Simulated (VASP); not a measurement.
Input:

```yaml
crystal:
  lattice:
    - [1.80178, -3.05759, 0.00000]
    - [1.80178, 3.05759, 0.00000]
    - [0.00000, 0.00000, 5.79451]
  atoms:
    - { symbol: Hf, position: [0.00000, 0.00000, 0.00000] }
    - { symbol: S, position: [0.33333, 0.66667, 0.25000] }
    - { symbol: S, position: [0.68920, 0.35587, 0.75000] }
```

Method: PBE GGA, VASP's PBE PAW potentials (set 64) (plane waves; VASP 6.6.1). Numerical set-up: 400 eV cut-off, 7×7×4 Γ-centred mesh, Gaussian smearing of 0.050 eV, potentials Hf_pv S.

### Question
Give the stress tensor in GPa (positive for a compressed cell).

### Answer

```
 4.17   0.84   2.30
 0.84   7.01  -0.53
 2.30  -0.53   4.71
```
The pressure is its mean diagonal, 5.30 GPa.

The compound is HfS2 in the 1T layered structure. The cell was not relaxed at this level, atoms are displaced from their ideal sites.
